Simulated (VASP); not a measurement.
# RbTaS3 (Pm-3m) in VASP: a series of runs

RbTaS3 is run at these levels: LDA; tasks: single point, relaxation of cell and atoms.

Everything below comes from runs of VASP 6.6.1. Logs are shortened: lines on timing, memory, paths and dates and some standing lists are left out, and cuts for length are marked.

## 1. The cell of the first run

The structure is cubic, space group Pm-3m (No. 221). Conventional cell: a = 4.778 Å, b = 4.778 Å, c = 4.778 Å, α = 90.00°, β = 90.00°, γ = 90.00°. Within 4.4 Å of Rb (site symmetry m-3m) lie 12 S at 3.38 Å and 8 Ta at 4.14 Å. Within 3.2 Å of Ta (site symmetry m-3m) lie 6 S at 2.39 Å. S (site symmetry 4/mmm) has 2 Ta at 2.39 Å within 3.2 Å.

## 2. Single point, LDA

Contents of INCAR:

```
SYSTEM = RbTaS3
  PREC = Accurate
  ENCUT = 520
  EDIFF = 1E-7
  ISMEAR = -1
  SIGMA = 0.02
  LREAL = .False.
  LASPH = .True.
  NELM = 100
  ALGO = Normal
  ISIF = 2
  LWAVE = .False.
  LCHARG = .True.
  LELF = .True.
  LVHAR = .True.
  NBANDS = 27
```

Contents of KPOINTS:

```
Automatic mesh
0
Gamma
  4 4 4
  0 0 0
```

Contents of POSCAR:

```
RbTaS3
1.0
    4.7779599309      0.0000000000      0.0000000000
    0.0000000000      4.7779599309      0.0000000000
    0.0000000000      0.0000000000      4.7779599309
Rb Ta S
1 1 3
Direct
    0.0000000000      0.0000000000      0.0000000000
    0.5000000000      0.5000000000      0.5000000000
    0.5000000000      0.5000000000      0.0000000000
    0.5000000000      0.0000000000      0.5000000000
    0.0000000000      0.5000000000      0.5000000000
```

Potentials or basis: VASP PAW LDA potentials, release 64 (Rb_sv, Ta_pv, S).

The run is started by

```console
> cat potpaw_LDA.64/Rb_sv/POTCAR potpaw_LDA.64/Ta_pv/POTCAR potpaw_LDA.64/S/POTCAR > POTCAR
> mpirun -np 1 vasp_std > vasp.out
```

OUTCAR:

```text
SYSTEM = RbTaS3
   PREC = Accurate
   ENCUT = 520
   EDIFF = 1E-7
   ISMEAR = -1
   LREAL = .False.
   LASPH = .True.
   NELM = 100
   ISIF = 2

 ion  position               nearest neighbor table
   1  0.000  0.000  0.000-   3 3.38   4 3.38   5 3.38   4 3.38   5 3.38   3 3.38   5 3.38   5 3.38
                             3 3.38   4 3.38   4 3.38   3 3.38   2 4.14   2 4.14   2 4.14   2 4.14
   2  0.500  0.500  0.500-   3 2.39   4 2.39   5 2.39   3 2.39   4 2.39   5 2.39   1 4.14   1 4.14
                             1 4.14   1 4.14   1 4.14   1 4.14   1 4.14   1 4.14
   3  0.500  0.500  0.000-   2 2.39   2 2.39   1 3.38   1 3.38   1 3.38   1 3.38
   4  0.500  0.000  0.500-   2 2.39   2 2.39   1 3.38   1 3.38   1 3.38   1 3.38
   5  0.000  0.500  0.500-   2 2.39   2 2.39   1 3.38   1 3.38   1 3.38   1 3.38

  LATTYP: Found a simple cubic cell.
 ALAT       =     4.7779599309

  Lattice vectors:

 A1 = (   4.7779599309,   0.0000000000,   0.0000000000)
 A2 = (   0.0000000000,   4.7779599309,   0.0000000000)
 A3 = (   0.0000000000,   0.0000000000,   4.7779599309)

Analysis of symmetry for initial positions (statically):
=====================================================================
 Subroutine PRICEL returns:
 Original cell was already a primitive cell.

 Routine SETGRP: Setting up the symmetry group for a
 simple cubic supercell.

 Subroutine GETGRP returns: Found 48 space group operations
 (whereof 48 operations were pure point group operations)
 out of a pool of 48 trial point group operations.

The static configuration has the point symmetry O_h .

Analysis of symmetry for dynamics (positions and initial velocities):
=====================================================================
 Subroutine PRICEL returns:
 Original cell was already a primitive cell.

 Routine SETGRP: Setting up the symmetry group for a
 simple cubic supercell.

 Subroutine GETGRP returns: Found 48 space group operations
 (whereof 48 operations were pure point group operations)
 out of a pool of 48 trial point group operations.

The dynamic configuration has the point symmetry O_h .

 Subroutine INISYM returns: Found 48 space group operations
 (whereof 48 operations are pure point group operations),
 and found     1 'primitive' translations

----------------------------------------------------------------------------------------

                                     Primitive cell

  volume of cell :     109.0756

  direct lattice vectors                    reciprocal lattice vectors
     4.777959931  0.000000000  0.000000000     0.209294346  0.000000000  0.000000000
     0.000000000  4.777959931  0.000000000     0.000000000  0.209294346  0.000000000
     0.000000000  0.000000000  4.777959931     0.000000000  0.000000000  0.209294346

  length of vectors
     4.777959931  4.777959931  4.777959931     0.209294346  0.209294346  0.209294346

  position of ions in fractional coordinates (direct lattice)
     0.000000000  0.000000000  0.000000000
     0.500000000  0.500000000  0.500000000
     0.500000000  0.500000000  0.000000000
     0.500000000  0.000000000  0.500000000
     0.000000000  0.500000000  0.500000000

  ion indices of the primitive-cell ions
   primitive index   ion index
                 1           1
                 2           2
                 3           3
                 4           4
                 5           5

----------------------------------------------------------------------------------------

 KPOINTS: Automatic mesh

Automatic generation of k-mesh.
 Grid dimensions read from file:
 generate k-points for:    4    4    4

 Generating k-lattice:

  Cartesian coordinates                     Fractional coordinates (reciprocal lattice)
     0.052323587  0.000000000  0.000000000     0.250000000  0.000000000  0.000000000
     0.000000000  0.052323587  0.000000000     0.000000000  0.250000000  0.000000000
     0.000000000  0.000000000  0.052323587     0.000000000  0.000000000  0.250000000

  Length of vectors
     0.052323587  0.052323587  0.052323587

  Shift w.r.t. Gamma in fractional coordinates (k-lattice)
     0.000000000  0.000000000  0.000000000

 Subroutine IBZKPT returns following result:
 ===========================================

 Found     10 irreducible k-points:

 Following reciprocal coordinates:
            Coordinates               Weight
  0.000000  0.000000  0.000000      1.000000
  0.250000  0.000000  0.000000      6.000000
  0.500000  0.000000  0.000000      3.000000
  0.250000  0.250000  0.000000     12.000000
  0.500000  0.250000  0.000000     12.000000
  0.500000  0.500000  0.000000      3.000000
  0.250000  0.250000  0.250000      8.000000
  0.500000  0.250000  0.250000     12.000000
  0.500000  0.500000  0.250000      6.000000
  0.500000  0.500000  0.500000      1.000000
   k-points           NKPTS =     10   k-points in BZ     NKDIM =     10   number of bands    NBANDS=     27
   number of dos      NEDOS =    301   number of ions     NIONS =      5
   total plane-waves  NPLWV =  46656
   dimension x,y,z NGX =    36 NGY =   36 NGZ =   36
   dimension x,y,z NGXF=    72 NGYF=   72 NGZF=   72
   ions per type =               1   1   3
   NGX,Y,Z   is equivalent  to a cutoff of  12.53, 12.53, 12.53 a.u.
   NGXF,Y,Z  is equivalent  to a cutoff of  25.05, 25.05, 25.05 a.u.
 SYSTEM =  RbTaS3
   PREC   = accura    normal or accurate (medium, high low for compatibility)
   ISTART =      0    job   : 0-new  1-cont  2-samecut
   ICHARG =      2    charge: 1-file 2-atom 10-const
   ISPIN  =      1    spin polarized calculation?
   LNONCOLLINEAR =      F non collinear calculations
   LSORBIT =      F    spin-orbit coupling
   LASPH  =      T    aspherical Exc in radial PAW
   ENCUT  =  520.0 eV  38.22 Ry    6.18 a.u.   8.88  8.88  8.88*2*pi/ulx,y,z
   NELM   =    100;   NELMIN=  2; NELMDL= -5     # of ELM steps
   EDIFF  = 0.1E-06   stopping-criterion for ELM
   LREAL  =      F    real-space projection
   EDIFFG = 0.1E-05   stopping-criterion for IOM
   NSW    =      0    number of steps for IOM
   IBRION =     -1    ionic relax: 0-MD 1-quasi-New 2-CG
   NFREE  =      0    steps in history (QN), initial steepest desc. (CG)
   ISIF   =      2    stress and relaxation
   ISYM   =      2    0-nonsym 1-usesym 2-fastsym
   POTIM  = 0.5000    time-step for ionic-motion
   TEBEG  =    0.0;   TEEND  =   0.0 temperature during run
   PSTRESS=    0.0 pullay stress
   NELECT =      38.0000    total number of electrons
   NUPDOWN=      -1.0000    fix difference up-down
   EMIN   =  10.00;   EMAX   =-10.00  energy-range for DOS
   EFERMI =   0.00;   METHOD = LEGACY
   ISMEAR =    -1;   SIGMA  =   0.02  broadening in eV -4-tet -1-fermi 0-gaus
   EFERMI_NEDOS =   21; number of points for ismear=-14 and -15
   IALGO  =     38    algorithm
   IMIX   =      4    mixing-type and parameters
     AMIX     =   0.40;   BMIX     =  1.00
     AMIX_MAG =   1.60;   BMIX_MAG =  1.00
  volume/ion in A,a.u.               =      21.82       147.22
  Fermi-wavevector in a.u.,A,eV,Ry     =   1.151932  2.176836 18.054216  1.326947
  Thomas-Fermi vector in A             =   2.288586
   LORBIT       =      0    0 simple, 1 ext, 2 COOP (PROOUT), +10 PAW based schemes
   GGA     = CA    functional components
   LHFCALC =     F    Hartree Fock is set to
   AEXX    =    0.0000 exact exchange contribution
   IVDW    =     0    specifies the selected vdW correction
   LEPSILON=     F    determine dielectric tensor
   LRPA    =     F    only Hartree local field effects (RPA)
 non-spin polarized calculation
  energy-cutoff  :      520.00
  volume of cell :      109.08
 maximum number of plane-waves:      3016
 NGX is ok and might be reduce to    36
   NGX = 17   NGY = 17   NGZ = 17

 number of electron      38.0000004 magnetization

 Free energy of the ion-electron system (eV)
  ---------------------------------------------------
  ext. energy  EPLUGINS =         0.00000000
  ---------------------------------------------------
  free energy    TOTEN  =       -33.32999023 eV

  energy without entropy =      -33.32998988  energy(sigma->0) =      -33.32999005

 E-fermi :   3.2853     XC(G=0): -10.1716

 val. band max:        3.0439655718   @ k =   0.0000   0.0000   0.0000
 cond. band min:       3.5300407496   @ k =   0.5000   0.5000   0.0000
 fundamental gap:      0.4860751777
 Fermi energy:         3.2852892225

 k-point     1 :       0.0000    0.0000    0.0000
  band No.  band energies     occupation
      1     -31.5107      2.00000
      2     -31.5107      2.00000
      3     -31.5107      2.00000
      4     -22.0764      2.00000
      5     -10.0836      2.00000
      6      -8.6120      2.00000
[... 19 lines left out ...]
     26       8.0920      0.00000
     27       8.0920      0.00000

 k-point     2 :       0.2500    0.0000    0.0000
  band No.  band energies     occupation
      1     -31.5158      2.00000
      2     -31.5105      2.00000
      3     -31.5105      2.00000
      4     -22.0734      2.00000
      5      -9.9362      2.00000
      6      -8.5952      2.00000
[... 19 lines left out ...]
     26       8.8500      0.00000
     27       9.0874      0.00000

 k-point     3 :       0.5000    0.0000    0.0000
  band No.  band energies     occupation
      1     -31.5209      2.00000
      2     -31.5104      2.00000
      3     -31.5104      2.00000
      4     -22.0704      2.00000
      5      -9.8223      2.00000
      6      -8.5783      2.00000
[... 174 lines left out ...]
      1     -31.5206      2.00000
      2     -31.5206      2.00000
      3     -31.5153      2.00000
      4     -22.0634      2.00000
      5      -8.8063      2.00000
      6      -8.4785      2.00000
[... 19 lines left out ...]
     26      10.2015      0.00000
     27      10.2015      0.00000

 k-point    10 :       0.5000    0.5000    0.5000
  band No.  band energies     occupation
      1     -31.5204      2.00000
      2     -31.5204      2.00000
      3     -31.5204      2.00000
      4     -22.0612      2.00000
      5      -8.3622      2.00000
      6      -8.3622      2.00000
[... 19 lines left out ...]
     26       9.0770      0.00000
     27      11.9803      0.00000

------------------------ aborting loop because EDIFF is reached ----------------------------------------

  FORCE on cell =-STRESS in cart. coord.  units (eV):
  Direction    XX          YY          ZZ          XY          YZ          ZX
  --------------------------------------------------------------------------------------
  -------------------------------------------------------------------------------------
  Total        0.1460026      0.1460026      0.1460026      0.0000000     -0.0000000      0.0000000
  in kB        2.1445869      2.1445869      2.1445869      0.0000000     -0.0000000      0.0000000
  external PRESSURE =       2.1445869 kB  Pullay stress =       0.0000000 kB

 VOLUME and BASIS-vectors are now :
 -----------------------------------------------------------------------------
  energy-cutoff  :      520.00
  volume of cell :      109.08
      direct lattice vectors                 reciprocal lattice vectors
     4.777959931  0.000000000  0.000000000     0.209294346  0.000000000  0.000000000
     0.000000000  4.777959931  0.000000000     0.000000000  0.209294346  0.000000000
     0.000000000  0.000000000  4.777959931     0.000000000  0.000000000  0.209294346

 POSITION                                       TOTAL-FORCE (eV/Angst)
 -----------------------------------------------------------------------------------
      0.00000      0.00000      0.00000         0.000000      0.000000      0.000000
      2.38898      2.38898      2.38898         0.000000      0.000000      0.000000
      2.38898      2.38898      0.00000         0.000000      0.000000      0.000000
      2.38898      0.00000      2.38898         0.000000      0.000000      0.000000
      0.00000      2.38898      2.38898         0.000000      0.000000      0.000000
 -----------------------------------------------------------------------------------
    total drift:                                0.000000      0.000000      0.000000

  FREE ENERGIE OF THE ION-ELECTRON SYSTEM (eV)
  ---------------------------------------------------
  free  energy   TOTEN  =       -33.3299902274 eV

  energy  without entropy=      -33.3299898781  energy(sigma->0) =      -33.32999005
```

It took 46 s on 1 thread of Intel Xeon 8259CL, shared host; peak memory 0.18 GiB.

Results:

* Free energy: -33.3300 eV
* Pressure: 0.2 GPa
* Band gap on the k mesh: zero (bands 19 and 20 overlap by 0.64 eV)

Caveat: spin-orbit coupling is left out, which moves the levels of the heavy elements.

## 3. Relaxation of cell and atoms, LDA

This run uses another cell than the first one, of 24.70 Å³/atom.

Contents of INCAR:

```
SYSTEM = RbTaS3
  PREC = Accurate
  ENCUT = 600
  EDIFF = 1E-7
  ISMEAR = -1
  SIGMA = 0.02
  LREAL = .FALSE.
  LASPH = .TRUE.
  NELM = 80
  ALGO = Normal
  ISIF = 3
  LWAVE = .FALSE.
  LCHARG = .FALSE.
  GGA = CA
  IBRION = 2
  NSW = 100
  EDIFFG = -0.01
```

Contents of KPOINTS:

```
Automatic mesh
0
G
  4 4 4
  0 0 0
```

POSCAR, as its differences from that of step 2:

```diff
@@ -2,5 +2,5 @@
 1.0
-    4.7779599309      0.0000000000      0.0000000000
-    0.0000000000      4.7779599309      0.0000000000
-    0.0000000000      0.0000000000      4.7779599309
+    4.9797000000      0.0000000000      0.0000000000
+    0.0000000000      4.9797000000      0.0000000000
+    0.0000000000      0.0000000000      4.9797000000
 Rb Ta S
```

Potentials or basis: VASP PAW LDA potentials, release 64 (Rb_sv, Ta_pv, S).

The run is started by

```console
> cat potpaw_LDA.64/Rb_sv/POTCAR potpaw_LDA.64/Ta_pv/POTCAR potpaw_LDA.64/S/POTCAR > POTCAR
> mpirun -np 1 vasp_std > vasp.out
```

It took 3 min on 1 thread of Intel Xeon 8259CL, shared host; peak memory 0.23 GiB.

The run converged. Its results:

| Quantity | Value |
| --- | --- |
| Free energy | -33.3317 eV |
| Relaxed volume | 21.87 Å³/atom |
| Relaxed cell | a = 4.782 Å, b = 4.782 Å, c = 4.782 Å, α = 90.00°, β = 90.00°, γ = 90.00° |
| Space group after relaxing (to 0.1 Å) | Pm-3m (No. 221) |
| Energy gained by relaxing | 88.3 meV/atom |
| Ionic steps | 6 |
| Pressure after relaxing | 0.0 GPa |
| Band gap on the k mesh | zero (bands 19 and 20 overlap by 0.63 eV) |

Step by step:
```tsv
step	energy change (eV)	largest force (eV/Å)	pressure (GPa)	volume (Å³)
1	0.0000	0.0000	-8.96	123.48
2	-0.1838	0.0000	9.94	100.40
3	-0.4414	0.0000	-0.11	109.48
4	-0.4413	0.0000	0.12	109.21
5	-0.4414	0.0000	-0.09	109.46
6	-0.4414	0.0000	-0.01	109.36
```

Final structure:
```cif
data_structure
_symmetry_space_group_name_H-M 'P 1'
_symmetry_Int_Tables_number 1
_cell_length_a 4.7820
_cell_length_b 4.7820
_cell_length_c 4.7820
_cell_angle_alpha 90.000
_cell_angle_beta 90.000
_cell_angle_gamma 90.000
_cell_volume 109.36
loop_
_atom_site_label
_atom_site_type_symbol
_atom_site_fract_x
_atom_site_fract_y
_atom_site_fract_z
_atom_site_occupancy
Rb1 Rb 0.00000 0.00000 0.00000 1
Ta1 Ta 0.50000 0.50000 0.50000 1
S1 S 0.50000 0.50000 0.00000 1
S2 S 0.50000 0.00000 0.50000 1
S3 S 0.00000 0.50000 0.50000 1
```

Levels at points of the mesh, in eV from the Fermi level:
| k point | band 17 | band 18 | band 19 | band 20 | band 21 | band 22 |
| --- | --- | --- | --- | --- | --- | --- |
| (0.00, 0.00, 0.00) | -0.37 | -0.37 | -0.37 | -0.24 | -0.24 | -0.24 |
| (0.50, 0.00, 0.00) | -1.77 | -0.67 | -0.67 | -0.27 | 2.43 | 2.73 |
| (0.50, 0.50, 0.00) | -1.63 | -1.63 | 0.24 | 2.69 | 2.69 | 2.94 |
| (0.50, 0.50, 0.50) | 0.31 | 0.31 | 0.31 | 3.41 | 3.41 | 3.41 |

Caveat: spin-orbit coupling is left out, which moves the levels of the heavy elements.

The gap in the log of VASP goes by the Fermi energy; the results here count the filled bands.